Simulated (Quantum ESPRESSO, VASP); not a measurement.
An input for Quantum ESPRESSO (LDA (PZ), GBRV 1.5 ultrasoft (LDA) pseudopotentials):

```
&CONTROL
  calculation = 'scf'
  prefix = 'pwscf'
  outdir = './work'
  pseudo_dir = './'
  tprnfor = .true.
  tstress = .true.
/
&SYSTEM
  ibrav = 0
  nat = 6
  ntyp = 2
  ecutwfc = 40
  ecutrho = 320
  occupations = 'smearing'
  smearing = 'gauss'
  degauss = 0.0099958
/
&ELECTRONS
  conv_thr = 1.0e-11
  mixing_beta = 0.3
/
ATOMIC_SPECIES
Zr    91.2240  zr_lda_v1.uspp.F.UPF
Si    28.0850  si_lda_v1.uspp.F.UPF
ATOMIC_POSITIONS {crystal}
Zr    0.161846000    0.661245000    0.821547000
Zr    0.825947000    0.341111000    0.175074000
Zr    0.668774000    0.841727000    0.515148000
Zr    0.346550000    0.158165000    0.503098000
Si    0.750564000    0.756464000   -0.000301000
Si    0.246319000    0.241288000   -0.014567000
K_POINTS {automatic}
6 6 6  0 0 0
CELL_PARAMETERS {angstrom}
  -3.263710000     3.263710000     2.620403000
   3.263710000    -3.263710000     2.620403000
   3.263710000     3.263710000    -2.620403000
```

Q: Write the VASP files for the same calculation.

A: One set of files that does it:

KPOINTS:
```
K-points
0
gamma
 6 6 6
0 0 0
```

INCAR:
```
SYSTEM = Zr2Si
PREC = Accurate
ENCUT = 300
EDIFF = 1E-6
NELM = 100
ALGO = Normal
LREAL = .FALSE.
LASPH = .TRUE.
ISMEAR = 0
SIGMA = 0.136
LMAXMIX = 4
LWAVE = .FALSE.
LCHARG = .FALSE.
ISIF = 2
```

**POSCAR**
```
Zr2Si
6.527420
 -0.5000000000   0.5000000000   0.4014454409
  0.5000000000  -0.5000000000   0.4014454409
  0.5000000000   0.5000000000  -0.4014454409
Zr Si
4 2
Cart
  0.6604730000   0.1610740000   0.0006198318
 -0.1548810000   0.3299550000   0.3982274543
  0.3440505000   0.1710975000   0.3995799240
  0.1573565000   0.3457415000   0.0006491373
  0.0027995000  -0.0031005000   0.6051103550
 -0.0097990000  -0.0047680000   0.2015954629
```

POTCAR, in this order: Zr_sv Si (LDA.64 set). Program: vasp_std.

The two runs describe the same crystal, functional and task. Each code takes its own potentials, basis and convergence tests.

VASP's LDA is the Perdew-Zunger fit; the other code's may be Perdew-Wang, which differs slightly.

The structure comes from a computed database's Zr2Si entry (I4/mcm); how it stands against other phases isn't given here. The cell was not relaxed at this level, atoms are displaced from their ideal sites, and it may have been scaled.
